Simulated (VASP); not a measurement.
These are vdW-DF-cx, VASP's PBE PAW potentials (set 64) (plane waves; VASP) values and carry that method's errors.

VASP ran on this input.

INCAR:
```
! general
SYSTEM   = Na
PREC     = Accurate
ENCUT    = 520   ! plane-wave cut-off (eV)
LREAL    = F
LASPH    = T

! electronic loop
EDIFF    = 1E-6   ! SCF stop (eV)
NELM     = 100   ! most electronic steps
ALGO     = Normal   ! blocked Davidson

! smearing
ISMEAR   = 1
SIGMA    = 0.1   ! width (eV)

! functional
GGA      = CX
LUSE_VDW = T
AGGAC    = 0.0

! ions
IBRION   = 2   ! conjugate gradients
NSW      = 60   ! most ionic steps
ISIF     = 3   ! ions, shape and volume
EDIFFG   = -0.01   ! ionic stop

! output
LWAVE    = F
LCHARG   = F
```

### KPOINTS
```
kpoints
0
gamma
11 11 11
0 0 0
```

File POSCAR:
```
Na
1
   -2.1300000000     2.1300000000     2.1300000000
    2.1300000000    -2.1300000000     2.1300000000
    2.1300000000     2.1300000000    -2.1300000000
Na
1
Direct
  0.0000000000   0.0000000000   0.0000000000
```

POTCAR, in this order: Na_pv (PBE.64 set). Program: vasp_std.

The resulting files:

### OSZICAR
```
       N       E                     dE             d eps       ncg     rms          rms(c)
DAV:   1     0.230523817980E+02    0.23052E+02   -0.38898E+03   784   0.814E+02
DAV:   2     0.131413982929E+01   -0.21738E+02   -0.21731E+02   819   0.140E+02
DAV:   3     0.889766223653E+00   -0.42437E+00   -0.42437E+00  1043   0.282E+01
DAV:   4     0.886081412785E+00   -0.36848E-02   -0.36848E-02  1001   0.230E+00
DAV:   5     0.886034656083E+00   -0.46757E-04   -0.46757E-04   980   0.217E-01    0.230E-01
DAV:   6     0.883199151673E+00   -0.28355E-02   -0.10442E-03   910   0.296E-01    0.158E-01
DAV:   7     0.880935283716E+00   -0.22639E-02   -0.39275E-03   798   0.604E-01    0.897E-03
DAV:   8     0.880915694564E+00   -0.19589E-04   -0.25437E-05  1008   0.551E-02    0.427E-03
DAV:   9     0.880907154099E+00   -0.85405E-05   -0.14999E-05   847   0.291E-02    0.745E-04
DAV:  10     0.880907103256E+00   -0.50842E-07   -0.14426E-07   581   0.592E-03
   1 F= 0.88090710E+00 E0= 0.88101301E+00  d E =0.880907E+00
```

OUTCAR:
```
------------------------ aborting loop because EDIFF is reached ----------------------------------------
  FORCE on cell =-STRESS in cart. coord.  units (eV):
  Direction    XX          YY          ZZ          XY          YZ          ZX
  --------------------------------------------------------------------------------------
  Total       -0.0071521     -0.0071521     -0.0071521     -0.0000000     -0.0000000      0.0000000
  in kB       -0.2964472     -0.2964472     -0.2964472     -0.0000000     -0.0000000      0.0000000
  external PRESSURE =      -0.2964472 kB  Pullay stress =       0.0000000 kB
  volume of cell :       38.65
      direct lattice vectors                 reciprocal lattice vectors
    -2.130000000  2.130000000  2.130000000     0.000000000  0.234741784  0.234741784
     2.130000000 -2.130000000  2.130000000     0.234741784  0.000000000  0.234741784
     2.130000000  2.130000000 -2.130000000     0.234741784  0.234741784  0.000000000
 POSITION                                       TOTAL-FORCE (eV/Angst)
 -----------------------------------------------------------------------------------
      0.00000      0.00000      0.00000         0.000000      0.000000     -0.000000
 -----------------------------------------------------------------------------------
    total drift:                                0.000000     -0.000000      0.000000
  FREE ENERGIE OF THE ION-ELECTRON SYSTEM (eV)
  ---------------------------------------------------
  free  energy   TOTEN  =         0.8809071033 eV

  energy  without entropy=        0.8812248297  energy(sigma->0) =        0.88101301

 reached required accuracy - stopping structural energy minimisation
```
(Selected blocks of OUTCAR.)

### OUTCAR
```
 val. band max:        0.2666456570   @ k =  -0.3636   0.4545   0.0909

 cond. band min:       0.3987951168   @ k =   0.1818   0.1818   0.1818


 Fermi energy:         0.3052940861

 k-point     1 :       0.0000    0.0000    0.0000
  band No.  band energies     occupation
      1     -24.6780      2.00000
      2     -24.6780      2.00000
      3     -24.6779      2.00000
      4      -2.8818      2.00000
      5      11.8240      0.00000
      6      11.8241      0.00000
      7      11.8241      0.00000

 k-point     2 :       0.0909    0.0000    0.0000
  band No.  band energies     occupation
      1     -24.6803      2.00000
      2     -24.6787      2.00000
      3     -24.6779      2.00000
      4      -2.7408      2.00000
      5      10.1011      0.00000
      6      10.9860      0.00000
      7      11.3113      0.00000

 k-point     3 :       0.1818    0.0000    0.0000
  band No.  band energies     occupation
      1     -24.6867      2.00000
      2     -24.6809      2.00000
      3     -24.6779      2.00000
      4      -2.3200      2.00000
      5       7.7880      0.00000
      6       9.9602      0.00000
      7      10.5469      0.00000

 k-point     4 :       0.2727    0.0000    0.0000
  band No.  band energies     occupation
      1     -24.6951      2.00000
      2     -24.6838      2.00000
      3     -24.6779      2.00000
      4      -1.6261      2.00000
      5       5.6533      0.00000
      6       9.1623      0.00000
      7       9.9255      0.00000

 k-point     5 :       0.3636    0.0000    0.0000
  band No.  band energies     occupation
      1     -24.7027      2.00000
      2     -24.6864      2.00000
      3     -24.6779      2.00000
      4      -0.6700      2.00000
      5       3.7358      0.00000
      6       8.6251      0.00000
      7       9.5037      0.00000

 k-point     6 :       0.4545    0.0000    0.0000
  band No.  band energies     occupation
      1     -24.7072      2.00000
...
```

The compound is Na in the bcc structure. The relaxation stopped at its first step, since the starting cell already met the ionic stopping criterion, so the cell is unchanged and keeps a small residual pressure.
